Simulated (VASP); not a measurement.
These are PBE GGA, VASP's PBE PAW potentials (set 64) (plane waves; VASP) values and carry that method's errors.

The input files of a VASP run:

**INCAR**
```
! general
SYSTEM =CoAl
PREC   =Accurate
ENCUT  =300
LREAL  =F
LASPH  =T

! electronic loop
EDIFF  =1E-6
NELM   =100
ALGO   =Normal
LMAXMIX=4

! smearing
ISMEAR =0
SIGMA  =0.136

! functional
GGA    =PE

! ions
ISIF   =2

! output
LWAVE  =F
LCHARG =F
```

POSCAR:
```
CoAl
5.720
  0.5000000000   0.0000000000   0.0000000000
  0.0000000000   0.5000000000   0.0000000000
  0.0000000000   0.0000000000   0.5000000000
Al Co
1 1
Cartesian
  0.2495660000   0.2507605000   0.2451120000
  0.0004340000  -0.0007605000   0.0048880000
```

KPOINTS:
```
K-points
0
Gamma
8 8 8
```

POTCAR, in this order: Al Co (PBE.64 set). Program: vasp_std.

The run wrote:

**OSZICAR**
```
       N       E                     dE             d eps       ncg     rms          rms(c)
DAV:   1     0.230863646672E+02    0.23086E+02   -0.38271E+03  5552   0.797E+02
DAV:   2    -0.128750243668E+02   -0.35961E+02   -0.33619E+02  5256   0.155E+02
DAV:   3    -0.136042558456E+02   -0.72923E+00   -0.72492E+00  6108   0.275E+01
DAV:   4    -0.136152210926E+02   -0.10965E-01   -0.10962E-01  6080   0.325E+00
DAV:   5    -0.136155126550E+02   -0.29156E-03   -0.29155E-03  6048   0.517E-01    0.123E+01
DAV:   6    -0.164377247328E+02   -0.28222E+01   -0.71217E+01  5686   0.118E+02    0.176E+01
DAV:   7    -0.119962692514E+02    0.44415E+01   -0.31948E+01  5696   0.749E+01    0.178E+00
DAV:   8    -0.119897898850E+02    0.64794E-02   -0.21742E-01  5370   0.369E+00    0.114E+00
DAV:   9    -0.119766639889E+02    0.13126E-01   -0.41961E-02  5998   0.276E+00    0.271E-01
DAV:  10    -0.119762628878E+02    0.40110E-03   -0.11693E-03  6010   0.436E-01    0.126E-01
DAV:  11    -0.119762508757E+02    0.12012E-04   -0.28526E-05  6168   0.474E-02    0.266E-02
DAV:  12    -0.119762466204E+02    0.42553E-05   -0.18075E-05  5888   0.548E-02    0.577E-03
DAV:  13    -0.119762464791E+02    0.14125E-06   -0.48500E-07  2796   0.599E-03
   1 F= -.11976246E+02 E0= -.11971176E+02  d E =-.101416E-01
```

**OUTCAR**
```
------------------------ aborting loop because EDIFF is reached ----------------------------------------
  FORCE on cell =-STRESS in cart. coord.  units (eV):
  Direction    XX          YY          ZZ          XY          YZ          ZX
  --------------------------------------------------------------------------------------
  Total       -0.1707892     -0.1712111     -0.1966622     -0.0010348     -0.0115041      0.0065666
  in kB      -11.6969545    -11.7258522    -13.4689400     -0.0708744     -0.7878863      0.4497339
  external PRESSURE =     -12.2972489 kB  Pullay stress =       0.0000000 kB
  volume of cell :       23.39
      direct lattice vectors                 reciprocal lattice vectors
     2.860000000  0.000000000  0.000000000     0.349650350  0.000000000  0.000000000
     0.000000000  2.860000000  0.000000000     0.000000000  0.349650350  0.000000000
     0.000000000  0.000000000  2.860000000     0.000000000  0.000000000  0.349650350
 POSITION                                       TOTAL-FORCE (eV/Angst)
 -----------------------------------------------------------------------------------
      1.42752      1.43435      1.40204         0.035492     -0.062176      0.395857
      0.00248      2.85565      0.02796        -0.035492      0.062176     -0.395857
 -----------------------------------------------------------------------------------
    total drift:                                0.000033     -0.000071      0.000123
  FREE ENERGIE OF THE ION-ELECTRON SYSTEM (eV)
  ---------------------------------------------------
  free  energy   TOTEN  =       -11.9762464791 eV

  energy  without entropy=      -11.9661049280  energy(sigma->0) =      -11.97117570
```
(Selected blocks of OUTCAR.)

At this cut-off the stress carries a Pulay error, which pulls relaxed volumes low.

The structure is a typed CoAl crystal. The cell was not relaxed at this level, atoms are displaced from their ideal sites. The run is not spin-polarised, so no magnetic state was tried.
